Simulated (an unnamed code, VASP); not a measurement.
# Cross-check of HfSi2N4 between VASP and the unnamed code, part 2 of 2

Wanted: the spread between two codes on one cell, functional and k mesh. The cell is taken from a series of runs on this material, whose earlier steps may have relaxed, scaled, displaced or heated it; both programs get it as it stands.

VASP 6.6.1 and the unnamed code.

So far: The structure; VASP: single point, HSE06.

## 3. The unnamed code: single point, HSE06

Level of this step: the unnamed code beside VASP: Kohn-Sham DFT, plane waves, HSE06 (unnamed code).

The unnamed code runs on its PAW soft_1 files.

The same cell, functional and mesh now go to the unnamed code, which takes its cutoff from its data sets.

File input.yaml:

```yaml
crystal:
  lattice:
    - [3.0453984534, 0.0, 0.0]
    - [-1.5226992267, 2.6373924253, 0.0]
    - [0.0, 0.0, 37.0]
  atoms:
    - { symbol: Hf, position: [0.0, 0.0, 0.5] }
    - { symbol: "N", position: [0.3333333333, 0.6666666667, 0.5331165169] }
    - { symbol: "N", position: [0.6666666667, 0.3333333333, 0.4668834831] }
    - { symbol: Si, position: [0.3333333333, 0.6666666667, 0.5804491787] }
    - { symbol: Si, position: [0.6666666667, 0.3333333333, 0.4195508213] }
    - { symbol: "N", position: [0.6666666667, 0.3333333333, 0.5933548692] }
    - { symbol: "N", position: [0.3333333333, 0.6666666667, 0.4066451308] }
  periodic: [true, true, false]
kpoints:
  mp_grid: { grid: [6, 6, 1] }
  band_path:
    path: [[0.0, 0.0, 0.0], [0.5, 0.0, 0.0], [0.3333333333, 0.3333333333, 0.0]]
    npoints: 1
hamiltonian:
  xc: hse06
  pseudopotentials: { kind: paw, paw: { folder: soft_1 } }
scf:
  occupations: { method: fixed }
  n_extra_bands: 6
  convergence: { dr2_threshold: 1.0e-10 }
output:
  eigenvalues: true
```

The run is started by

```bash
$ dft run input.yaml --threads 4 --pin off --max-ram 17510MiB --backend cpu --events-out ev --progress --plain --runs-dir out
```

Numbers of over 12 decimals in the logs are rounded to 6 here.

Log:

```text
scf.n_extra_bands = 6 over 27 filled bands (N_el = 54.0): the run solves 33 bands
Engine: dft, aarch64-unknown-linux-gnu
Pseudopotentials: kind: paw
Pseudopotential: Hf, paw, valence charge 26, recommended cutoff 420 eV (normal), soft_1/Hf.paw
Pseudopotential: N, paw, valence charge 5, recommended cutoff 420 eV (normal), soft_1/N.paw
Pseudopotential: Si, paw, valence charge 4, recommended cutoff 420 eV (normal), soft_1/Si.paw
Functional definition: HSE06
  parameter a = 0.25
  parameter omega = 0.11/bohr
  exchange = pbe_x - a*pbe_x_sr(omega) + a*exact_x_sr(omega)
  correlation = pbe_c
davidson cushion auto → on  (no smearing: the cushion is to keep the highest requested band from converging to the state above it; pin scf.eigensolver.cushion to override)
Crystal: 7 atoms, lattice volume = 297.181 Å³
Basis set: ecut = 420 eV, 5775 PW (Γ)
Bands: 33, of which v1, the nominal top of the filled ones, is band 27 counted from 1 (26 counted from 0)
Symmetry: 12 space group operations
Space group: P-3m1 (ITA 164), of the structure as read, at distance tolerance 6.7e-5 Å
k-points: 7 of 36
Non-local potential: Hf, projectors of the file, l = 0: 3, l = 1: 2, l = 2: 2, l = 3: 3
Non-local potential: N, projectors of the file, l = 0: 2, l = 1: 2, l = 2: 1
Non-local potential: Si, projectors of the file, l = 0: 2, l = 1: 2, l = 2: 1
PAW form: soft (Blöchl's): semilocal exchange-correlation on the pseudo side does not see the compensation charge
PAW frozen core: Hf, regenerated for the run's functional, and the local potential with it (the file was generated under x = pbe(κ = 0.804, μ = 0.219515), c = pbe(β = 0.066725))
PAW frozen core: N, regenerated for the run's functional, and the local potential with it (the file was generated under x = pbe(κ = 0.804, μ = 0.219515), c = pbe(β = 0.066725))
PAW frozen core: Si, regenerated for the run's functional, and the local potential with it (the file was generated under x = pbe(κ = 0.804, μ = 0.219515), c = pbe(β = 0.066725))
PAW one-centre angular grid: Hf, 590 points (default); XC on 64 Gauss nodes
PAW one-centre angular grid: N, 110 points (default); XC on 64 Gauss nodes
PAW one-centre angular grid: Si, 110 points (default); XC on 64 Gauss nodes
Initial density: superposition of atomic densities (neutral atoms: chi_scale 0, normalization atom)
Initial wavefunctions: pseudopotential atomic-orbital guess
Functional: x = pbe(κ = 0.804, μ = 0.219515), c = pbe(β = 0.066725), warm-up for x = pbe(κ = 0.804, μ = 0.219515) + 0.25 (exact − pbe) at short range (hse, ω = 0.207870 Å⁻¹), c = pbe(β = 0.066725); HSE06 as pw.x's `hse` composes it (authors' and Libxc's form: `xc: wpbeh`)
iter 1 solved again at ethr=5.46e-2 eV; its pass at ethr=1.00e-1 eV (dr2=2.95e1 eV) is discarded
SCF iter   1: F=—  HF=-18545.541072 eV  |F-HF|=—  |Δ(HF+E_count)|=         —  Δρ=9.28e-2  dr2=2.93e1  ethr=5.46e-2  ⟨swp⟩=2.3  Hψ=1282  notcnv=0
preconditioner: auto → none  [insulator: Δε(μ)=3.161 eV  Ē_g=15.839 eV  n_scr=24 (ndim 8)  ℏωp=15.5 eV  f_vac=0.716]
SCF iter   2: F=—  HF=-18539.342598 eV  |F-HF|=—  |Δ(HF+E_count)|=    6.20e0  Δρ=5.91e-2  dr2=9.54e0  ethr=5.43e-2  ⟨swp⟩=4.1  Hψ=653  notcnv=0  defer=1
SCF iter   3: F=—  HF=-18537.393638 eV  |F-HF|=—  |Δ(HF+E_count)|=    1.95e0  Δρ=1.63e-2  dr2=1.35e0  ethr=1.77e-2  ⟨swp⟩=4.3  Hψ=614  notcnv=0  defer=2
SCF iter   4: F=—  HF=-18537.191781 eV  |F-HF|=—  |Δ(HF+E_count)|=   2.02e-1  Δρ=1.11e-2  dr2=2.02e-1  ethr=2.50e-3  ⟨swp⟩=3.9  Hψ=580  notcnv=0  defer=2
SCF iter   5: F=—  HF=-18537.211591 eV  |F-HF|=—  |Δ(HF+E_count)|=   1.98e-2  Δρ=5.65e-3  dr2=1.13e-1  ethr=3.75e-4  ⟨swp⟩=4.6  Hψ=656  notcnv=0  defer=2
iter 6 solved again at ethr=2.05e-5 eV; its pass at ethr=2.09e-4 eV (dr2=1.11e-2 eV) is discarded
SCF iter   6: F=—  HF=-18537.188070 eV  |F-HF|=—  |Δ(HF+E_count)|=   2.35e-2  Δρ=1.39e-3  dr2=1.01e-2  ethr=2.05e-5  ⟨swp⟩=4.3  Hψ=1126  notcnv=0  defer=2
eigensolver tolerance schedule: the retry pair's looser diagonalisation over-reported the residual by 0.10 of it (diagonalisation noise at 0.11 of the residual, at the tolerance the schedule requests for it); recorded, not acted on — ethr = c·dr2/N_el stays at c = 1.0e-1
SCF iter   7: F=—  HF=-18537.185844 eV  |F-HF|=—  |Δ(HF+E_count)|=   2.23e-3  Δρ=2.98e-4  dr2=3.03e-4  ethr=1.87e-5  ⟨swp⟩=4.0  Hψ=608  notcnv=0  defer=1
SCF iter   8: F=—  HF=-18537.185904 eV  |F-HF|=—  |Δ(HF+E_count)|=   5.99e-5  Δρ=1.66e-4  dr2=1.64e-4  ethr=5.61e-7  ⟨swp⟩=5.3  Hψ=818  notcnv=0  defer=2
[...]
SCF 1 stopped early in 9 iterations: F = -18537.185854 eV  dr2 = 1.82e-5
  greatest PAW one-centre occupation: 0.999 electrons in one spin orbital (limit 2), on the Hf atom at site 0 (counted from 0), in its partial waves of l = 0
Initial density: handed on by an earlier stage of this run
Initial wavefunctions: those handed on with the density
Functional: x = pbe(κ = 0.804, μ = 0.219515) + 0.25 (exact − pbe) at short range (hse, ω = 0.207870 Å⁻¹), c = pbe(β = 0.066725); HSE06 as pw.x's `hse` composes it (authors' and Libxc's form: `xc: wpbeh`)
Exchange kernel: α = 0.2500, screened, ω = 0.2079 Å⁻¹, Wigner–Seitz truncation, v(0) = 1043.2156 eV·Å³, q-mesh 6×6×1, nearest image of the exchange supercell L = 18.27 Å, pair-density grid 15×15×180, without the augmentation charges, whose exchange is taken in its separable form by FFT convolution over the k-point mesh (sized by the pseudopotential files, 18×18×250 at the most), smooth part of the exact exchange by density-matrix convolution
Frozen-core exchange: fock
[...]
preconditioner: auto → none  [insulator: Δε(μ)=2.192 eV  Ē_g=15.615 eV  n_scr=24 (ndim 8)  ℏωp=14.6 eV  f_vac=0.725]
[...]
SCF 2 stopped early in 7 iterations: F = -18538.362982 eV  dr2 = 4.24e-6
  greatest PAW one-centre occupation: 1.001 electrons in one spin orbital (limit 2), on the Hf atom at site 0 (counted from 0), in its partial waves of l = 0
hybrid outer 1: dexx = +2.656e-2 eV, tail = 9.31e-4 eV
Exchange kernel: α = 0.2500, screened, ω = 0.2079 Å⁻¹, Wigner–Seitz truncation, v(0) = 1043.2156 eV·Å³, q-mesh 6×6×1, nearest image of the exchange supercell L = 18.27 Å, pair-density grid 15×15×180, without the augmentation charges, whose exchange is taken in its separable form by FFT convolution over the k-point mesh (sized by the pseudopotential files, 18×18×250 at the most), smooth part of the exact exchange by density-matrix convolution
Frozen-core exchange: fock
SCF iter   1: F=—  HF=-18538.362450 eV  |F-HF|=—  |Δ(HF+E_count)|=         —  Δρ=4.59e-5  dr2=7.19e-6  ethr=8.62e-6  ⟨swp⟩=3.1  Hψ=521  notcnv=0
preconditioner: auto → none  [insulator: Δε(μ)=2.153 eV  Ē_g=15.436 eV  n_scr=24 (ndim 8)  ℏωp=14.6 eV  f_vac=0.726]
SCF iter   2: F=—  HF=-18538.362451 eV  |F-HF|=—  |Δ(HF+E_count)|=   9.94e-7  Δρ=1.83e-5  dr2=1.29e-6  ethr=1.27e-8  ⟨swp⟩=6.3  Hψ=849  notcnv=0  defer=5
iter 3 solved again at ethr=1.66e-10 eV; its pass at ethr=1.73e-9 eV (dr2=8.97e-8 eV) is discarded
SCF iter   3: F=—  HF=-18538.362451 eV  |F-HF|=—  |Δ(HF+E_count)|=   1.81e-7  Δρ=5.27e-6  dr2=2.92e-7  ethr=1.66e-10  ⟨swp⟩=3.1  Hψ=1207  notcnv=0
SCF iter   4: F=—  HF=-18538.362453 eV  |F-HF|=—  |Δ(HF+E_count)|=   2.15e-6  Δρ=5.60e-6  dr2=1.88e-7  ethr=1.66e-10  ⟨swp⟩=6.1  Hψ=946  notcnv=0  defer=13
SCF iter   5: F=—  HF=-18538.362453 eV  |F-HF|=—  |Δ(HF+E_count)|=   4.85e-8  Δρ=6.67e-7  dr2=7.42e-9  ethr=1.66e-10  ⟨swp⟩=5.0  Hψ=665  notcnv=0  defer=1
SCF iter   6: F=—  HF=-18538.362453 eV  |F-HF|=—  |Δ(HF+E_count)|=   4.78e-8  Δρ=1.68e-6  dr2=1.22e-8  ethr=1.93e-12  ⟨swp⟩=7.0  Hψ=1053  notcnv=0  defer=20
SCF iter   7: F=—  HF=-18538.362453 eV  |F-HF|=—  |Δ(HF+E_count)|=   3.38e-9  Δρ=3.06e-7  dr2=4.78e-10  ethr=1.93e-12  ⟨swp⟩=5.9  Hψ=796  notcnv=0  defer=8
SCF iter   8: F=—  HF=-18538.362453 eV  |F-HF|=—  |Δ(HF+E_count)|=  6.51e-10  Δρ=2.76e-7  dr2=2.81e-10  ethr=1.82e-12 (applied; sched 1.00e-12)  ⟨swp⟩=10.9  Hψ=762  notcnv=0
SCF iter   9: F=-18538.362453 eV  HF=-18538.362453 eV  |F-HF|=2.91e-11  |Δ(HF+E_count)|=  1.02e-10  Δρ=3.84e-8  dr2=7.02e-12  ethr=1.21e-12 (applied; sched 1.00e-12)  ⟨swp⟩=3.0  Hψ=527  notcnv=0
SCF 3 converged in 9 iterations: F = -18538.362453 eV  dr2 = 7.02e-12
hybrid outer 2: dexx = +2.179e-6 eV, tail = 1.28e-7 eV, Δε = 9.77e-3 eV (about 3.80e-4 eV left of the loop's levels)
NSCF: frozen V_eff on 3 k-points
hybrid SCF converged: 2 outer / 16 inner (+9 warm-up), last move |dexx| = 2.18e-6 eV, tail = 1.28e-7 eV
Stability not checked: this state was not tested for a lower state beside it, because the functional holds exact exchange (a hybrid, or Hartree-Fock), whose exchange loop this test does not read (fock_operator; see scf.lower_state_search)
Free energy (F): -18538.362453 eV
Frozen-core exchange: fock
Harris-Foulkes:  -18538.362453 eV  (|F-HF|=2.91e-11)
Internal energy: -18538.362453 eV  (E = F + TS)
E sigma→0 (E₀):  -18538.362453 eV
Fermi energy:    -7.121765 eV
--- Per-component energies (eV) ---
  E_band       = -1110.426253
  E_kinetic    = 1015.854986
  E_local      = -237423.653093  (includes V_loc(G=0)·N_el)
  E_nonlocal   = 225.160517
  E_hartree    = 117989.779707
  E_xc         = -496.670131
  E_vxc        = -522.847892  (∫ρ·V_xc dr)
  E_exx        = -182.388164  (= α·E_x^exact, valence–valence)
  E_paw        = -9167.521625  (= ΣΔE_a)
  E_vpaw       = -19.727220  (= ΣTr[D̂ρ^β])
  E_aug_tail   = 0.003508  (compensation charges beyond the density's cutoff)
  E_ewald      = 109500.126430
  E_core_change = 0.945413  (= ΣΔE_core)
  E_smearing   = -0.000000  (= −TS)
  E_closure    = 0.000000  (closes the sum)
  Σ components = -18538.362453   (vs F -18538.362453, Δ=0.00e0)
--- Band table (eV; the first three rows and the last of 7) ---
  k-point 0: bands = [... 23 lower, -9.6573, -8.5040, -7.1218, -7.1218, -2.8973, -1.9233, -1.8748, -1.8748, ... 2 higher]
  k-point 1: bands = [... 23 lower, -9.5933, -8.4315, -8.3106, -7.5795, -3.0660, -1.7177, -1.0598, -1.0303, ... 2 higher]
  k-point 2: bands = [... 23 lower, -9.6544, -8.7585, -8.1736, -7.8644, -4.4181, -1.8026, -1.1605, -0.1109, ... 2 higher]
  k-point 6: bands = [... 23 lower, -10.7272, -8.7929, -8.2943, -8.2943, -1.0466, -1.0466, -1.0436, 0.8915, ... 2 higher]
  the weakly bound empty levels are not read free of the cell's end (exact_exchange)
```

Run time: 53 s. Hardware: 4 threads of Arm Neoverse V2, shared host; peak memory 4.3 GiB.

## 4. Comparison

Known differences besides the potentials themselves: exact exchange at q = 0 is treated differently, which shows on coarse meshes; VASP keeps PBE cores, the unnamed code makes them for the functional; fixed occupations in the unnamed code, narrow Gaussian smearing in VASP; the unnamed code cuts the interaction across the vacuum, VASP repeats the sheet with a dipole correction (LDIPOL); the data sets hold 54 valence electrons in the unnamed code (on its PAW soft_1 files) and 38 in VASP; the cutoff is 420 eV in the unnamed code and 520 eV in VASP; VASP takes a coarser grid for exact exchange (PRECFOCK = Fast). Total energies have different zeros and are not compared.

The two programs side by side:

```
              quantity  unnamed  VASP  difference
gap on the k mesh (eV)   2.154  2.178      -0.025
```

A gap on the mesh is an upper bound, since the band edges may lie between its points; neither run holds spin-orbit coupling, which can move the band edges of a compound of Hf. Where the cell holds vacuum, a pressure given here is an average over it and none of the material.

## 5. Summary of results

```
difference in gap on the k mesh (single point, HSE06) : -0.025 eV
```

What this shows: The difference in gap on the k mesh is -0.025 eV (single point, HSE06), within the 0.08 eV picked in this series as the mark of a large difference. The data sets hold unlike numbers of valence electrons (54 in the unnamed code and 38 in VASP), so part of the differences may come from the potentials. Such differences can come from data sets, numerical settings and the points named under the comparisons, not from the functional's error against experiment.

[Lines on the potential files, build, host, timing and source positions are cut from VASP's logs without a mark.]

[Logs are printed without paths, hosts, clocks, repeated set-up lines and the standing remarks that a program may print on its own settings, such as how far it seeks lower states.]

[Hosts, paths, dates, database ids (printed as entryN), source tags and the programs' standing remarks are cut or masked in the printed files.]

[VASP runs that did not converge can be left out without a line of their own.]
